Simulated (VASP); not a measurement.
VASP runs on Dy (space group P6_3/mmc) share one base input (PBE GGA, plane waves, VASP's PBE PAW potentials (set 64)) and change the settings named in each case.

**POSCAR**
```
Dy
1
    3.5659870000     0.0000000000     0.0000000000
   -1.7829940000     3.0882350000     0.0000000000
    0.0000000000     0.0000000000     5.4621230000
Dy
2
Direct
  0.3333330000   0.6666670000   0.2500000000
  0.6666670000   0.3333330000   0.7500000000
```

File KPOINTS:
```
Automatic mesh
0
Gamma
7 7 4
0 0 0
```

**INCAR**
```
! general
SYSTEM  = Dy
PREC    = Accurate
ENCUT   = 300
LREAL   = F   ! projection in real space or not
LASPH   = T   ! aspherical one-centre terms

! electronic loop
EDIFF   = 1E-6
NELM    = 100   ! most electronic steps
ALGO    = Normal   ! blocked Davidson
LMAXMIX = 6   ! l cut-off of mixed one-centre charges

! smearing
ISMEAR  = 0   ! Gaussian
SIGMA   = 0.272

! functional
GGA     = PE   ! PBE

! spin
ISPIN   = 2

! ions
ISIF    = 2

! output
LWAVE   = F
LCHARG  = F
LORBIT  = 11   ! lm-projected
```

POTCAR, in this order: Dy (PBE.64 set). Program: vasp_std. The INCAR's line for the spin-polarised start is left out here.

```csv
change,E(σ→0) (eV/atom),pressure (GPa),−TS (eV)
base run,-7.7776,3.03,-0.4137
GGA = PS,-8.0221,-0.07,-0.5003
"GGA_COMPAT = .FALSE., ISPIN removed, LNONCOLLINEAR = .TRUE., LSORBIT = .TRUE., another spin-polarised start, program vasp_ncl",-8.7482,?,?
KPOINTS 5×5×3 Γ-centred mesh,-7.7671,3.11,-0.4291
```

**Question.** What belongs in the gaps?

**Answer.** 
- GGA_COMPAT = .FALSE., ISPIN removed, LNONCOLLINEAR = .TRUE., LSORBIT = .TRUE., another spin-polarised start, program vasp_ncl, pressure (GPa): 2.73
- GGA_COMPAT = .FALSE., ISPIN removed, LNONCOLLINEAR = .TRUE., LSORBIT = .TRUE., another spin-polarised start, program vasp_ncl, −TS (eV): -0.3469

Energies of different potentials or functionals have different zeros.  All runs start ferromagnetic, with 5 μB on each Dy (along c with spin-orbit coupling). The 4f electrons are in the valence and no Hubbard U is set: plain PBE describes Dy's localised, open 4f shell poorly, as partly filled bands at the Fermi level, so the pressures and −TS show this model's response rather than real Dy's. At 300 eV the pressure can carry a Pulay error.

Left out are runs that ran out of time, are held back, or changed the cell or the kind of run, fixed moments of cells without a moment, rows past the twelfth, gaps on odd meshes, pressures of charged cells and columns that move by less than the noise.

The structure comes from a computed database's Dy entry; how it stands against other phases isn't given here. The cell was not relaxed at this level, its lattice was scaled by up to 2.5 %.
